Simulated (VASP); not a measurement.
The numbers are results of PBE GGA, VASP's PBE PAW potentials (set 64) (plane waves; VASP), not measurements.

A VASP calculation is set up with these files.

INCAR:
```
ALGO = Normal
EDIFF = 1E-6
ENCUT = 400
GGA = PE
ISIF = 2
ISMEAR = 1
LASPH = T
LCHARG = F
LMAXMIX = 6
LREAL = F
LWAVE = F
NELM = 100
PREC = Accurate
SIGMA = 0.1
SYSTEM = SmMg3
```

File KPOINTS:
```
Regular mesh
0
Gamma
  6 6 6
0 0 0
```

### POSCAR
```
SmMg3
5.1971780
  0.0000000000   0.7071068184   0.7071068184
  0.7071068184   0.0000000000   0.7071068184
  0.7071068184   0.7071068184   0.0000000000
Sm Mg
1 3
Direct
  0.0000000000   0.0000000000   0.0000000000
  0.5000000000   0.5000000000   0.5000000000
  0.7500000000   0.7500000000   0.7500000000
  0.2500000000   0.2500000000   0.2500000000
```

POTCAR, in this order: Sm_3 Mg (PBE.64 set). Program: vasp_std.

Output of the run:

OSZICAR:
```
       N       E                     dE             d eps       ncg     rms          rms(c)
DAV:   1     0.647151114675E+02    0.64715E+02   -0.56286E+03   384   0.911E+02
DAV:   2    -0.756894346039E+01   -0.72284E+02   -0.70599E+02   452   0.205E+02
DAV:   3    -0.962593801314E+01   -0.20570E+01   -0.19523E+01   520   0.306E+01
DAV:   4    -0.967074603715E+01   -0.44808E-01   -0.44554E-01   480   0.418E+00
DAV:   5    -0.967190156069E+01   -0.11555E-02   -0.11549E-02   500   0.591E-01    0.325E+00
DAV:   6    -0.962541175820E+01    0.46490E-01   -0.79393E-02   532   0.987E-01    0.194E+00
DAV:   7    -0.960584634913E+01    0.19565E-01   -0.48096E-02   520   0.102E+00    0.301E-01
DAV:   8    -0.960413468077E+01    0.17117E-02   -0.34253E-03   472   0.427E-01    0.689E-02
DAV:   9    -0.960408221017E+01    0.52471E-04   -0.17151E-04   512   0.120E-01    0.160E-02
DAV:  10    -0.960408163481E+01    0.57536E-06   -0.13215E-05   480   0.250E-02    0.448E-03
DAV:  11    -0.960408140804E+01    0.22676E-06   -0.59905E-07   332   0.797E-03
   1 F= -.96040814E+01 E0= -.96028772E+01  d E =-.361277E-02
```

OUTCAR:
```
------------------------ aborting loop because EDIFF is reached ----------------------------------------
  FORCE on cell =-STRESS in cart. coord.  units (eV):
  Direction    XX          YY          ZZ          XY          YZ          ZX
  --------------------------------------------------------------------------------------
  Total        0.1587554      0.1587554      0.1587554      0.0000000     -0.0000000     -0.0000000
  in kB        2.5624262      2.5624262      2.5624262      0.0000000     -0.0000000     -0.0000000
  external PRESSURE =       2.5624262 kB  Pullay stress =       0.0000000 kB
  volume of cell :       99.26
      direct lattice vectors                 reciprocal lattice vectors
     0.000000000  3.674960000  3.674960000    -0.136055903  0.136055903  0.136055903
     3.674960000  0.000000000  3.674960000     0.136055903 -0.136055903  0.136055903
     3.674960000  3.674960000  0.000000000     0.136055903  0.136055903 -0.136055903
 POSITION                                       TOTAL-FORCE (eV/Angst)
 -----------------------------------------------------------------------------------
      0.00000      0.00000      0.00000        -0.000000      0.000000      0.000000
      3.67496      3.67496      3.67496        -0.000000      0.000000      0.000000
      5.51244      5.51244      5.51244         0.000000      0.000000      0.000000
      1.83748      1.83748      1.83748        -0.000000     -0.000000     -0.000000
 -----------------------------------------------------------------------------------
    total drift:                               -0.000000      0.000000      0.000000
  FREE ENERGIE OF THE ION-ELECTRON SYSTEM (eV)
  ---------------------------------------------------
  free  energy   TOTEN  =        -9.6040814080 eV

  energy  without entropy=       -9.6004686419  energy(sigma->0) =       -9.60287715
```
(Selected blocks of OUTCAR.)

The 4f electrons are frozen in the core of the lanthanide potential, so 4f levels, which can set the real gap, and their magnetism are missing.

The structure comes from a computed database's SmMg3 entry (Fm-3m); how it stands against other phases isn't given here. The cell was not relaxed at this level. The electron count is odd and the run is not spin-polarised, which forces a metal.
